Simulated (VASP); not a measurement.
Computed with LDA (Ceperley-Alder, Perdew-Zunger), VASP's LDA PAW potentials (set 64) (plane waves; VASP 6.6.1).

Input for VASP

File KPOINTS:
```
Regular mesh
0
gamma
 13 13 13
0 0 0
```

### POSCAR
```
BN
1
   -0.0000000000     1.7642471370     1.7642471370
    1.7642471370     0.0000000000     1.7642471370
    1.7642471370     1.7642471370    -0.0000000000
B N
1 1
Direct
  0.0000000000   0.0000000000   0.0000000000
  0.2500000000   0.2500000000   0.2500000000
```

INCAR:
```
SYSTEM = BN
PREC = Accurate
ENCUT = 620
EDIFF = 1E-6
NELM = 100
ALGO = Normal
LREAL = .FALSE.
LASPH = .TRUE.
ISMEAR = 0
SIGMA = 0.05
LWAVE = .FALSE.
LCHARG = .FALSE.
IBRION = 2
ISIF = 3
NSW = 40
EDIFFG = -0.02
PSTRESS = 200
```

POTCAR, in this order: B N (LDA.64 set). Program: vasp_std.

What does the run give for the energy per atom (σ→0), pressure?

The energy per atom (σ→0) is -9.692 eV/atom. The pressure comes out as 19.99 GPa.

### OSZICAR
```
...
DAV:   5    -0.206574297225E+02   -0.23258E-07   -0.23258E-07  1472   0.450E-03    0.690E+00
DAV:   6    -0.195564463406E+02    0.11010E+01   -0.37686E+00  1384   0.144E+01    0.331E+00
DAV:   7    -0.194185394532E+02    0.13791E+00   -0.14079E-01  1816   0.342E+00    0.184E+00
DAV:   8    -0.193849484110E+02    0.33591E-01   -0.64253E-02  1464   0.206E+00    0.213E-01
DAV:   9    -0.193848000832E+02    0.14833E-03   -0.39776E-04  1360   0.250E-01    0.829E-02
DAV:  10    -0.193847813985E+02    0.18685E-04   -0.50493E-05  1816   0.828E-02    0.135E-02
DAV:  11    -0.193847817834E+02   -0.38488E-06   -0.11115E-06  1080   0.939E-03
   1 F= -.18013813E+02 E0= -.18013813E+02  d E =-.180138E+02
```

The compound is BN in the zinc blende structure. It was relaxed first under an external pressure of 20 GPa.
